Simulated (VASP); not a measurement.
VASP runs on YHg2 (space group P6/mmm) share one base input (PBEsol GGA, plane waves, VASP's PBE PAW potentials (set 64)) and change the settings named in each case.

POSCAR:
```
YHg2
1
    4.8015320000     0.0000000000     0.0000000000
   -2.4007660000     4.1582490000     0.0000000000
    0.0000000000     0.0000000000     3.4346430000
Y Hg
1 2
Direct
  0.0000000000   0.0000000000   0.0000000000
  0.3333330000   0.6666670000   0.5000000000
  0.6666670000   0.3333330000   0.5000000000
```

INCAR:
```
ALGO=Normal
EDIFF=1E-6
ENCUT=300
GGA=PS
ISIF=2
ISMEAR=-1
LASPH=T
LCHARG=F
LMAXMIX=6
LREAL=F
LWAVE=F
NELM=100
PREC=Accurate
SIGMA=0.136
SYSTEM=YHg2
```

### KPOINTS
```
Automatic mesh
0
gamma
  9 9 11
```

POTCAR, in this order: Y_sv Hg (PBE.64 set). Program: vasp_std.

| change | E(σ→0) (eV/atom) | pressure (GPa) | −TS (eV) |
|---|---|---|---|
| base run | -3.1924 | 0.86 | -0.1063 |
| GGA removed, POTCAR Y_sv Hg (LDA.64 set) | -3.5451 | ? | ? |
| GGA_COMPAT = .FALSE., LNONCOLLINEAR = .TRUE., LSORBIT = .TRUE., MAGMOM = 0.0 0.0 0.0 0.0 0.0 0.0 0.0 0.0 0.0, program vasp_ncl | -3.4354 | ? | ? |
| KPOINTS 1×1×1 Γ-centred mesh | -2.6235 | -11.10 | -0.3368 |

Q: Some entries are withheld; supply them.

A: 
- GGA removed, POTCAR Y_sv Hg (LDA.64 set), pressure (GPa): -1.73
- GGA removed, POTCAR Y_sv Hg (LDA.64 set), −TS (eV): -0.1076
- GGA_COMPAT = .FALSE., LNONCOLLINEAR = .TRUE., LSORBIT = .TRUE., MAGMOM = 0.0 0.0 0.0 0.0 0.0 0.0 0.0 0.0 0.0, program vasp_ncl, pressure (GPa): 0.05
- GGA_COMPAT = .FALSE., LNONCOLLINEAR = .TRUE., LSORBIT = .TRUE., MAGMOM = 0.0 0.0 0.0 0.0 0.0 0.0 0.0 0.0 0.0, program vasp_ncl, −TS (eV): -0.1062

Energies of different potentials or functionals have different zeros.  Unless said otherwise, spin-orbit coupling is left out, though it shifts the bands of the heavy elements here. At 300 eV the pressure can carry a Pulay error.

Left out are runs that ran out of time, are held back, or changed the cell or the kind of run, fixed moments of cells without a moment, rows past the twelfth, gaps on odd meshes, pressures of charged cells and columns that move by less than the noise.

The structure comes from a computed database's YHg2 entry (P6/mmm); how it stands against other phases isn't given here. The cell was not relaxed at this level, its lattice was scaled by up to 2.5 %.
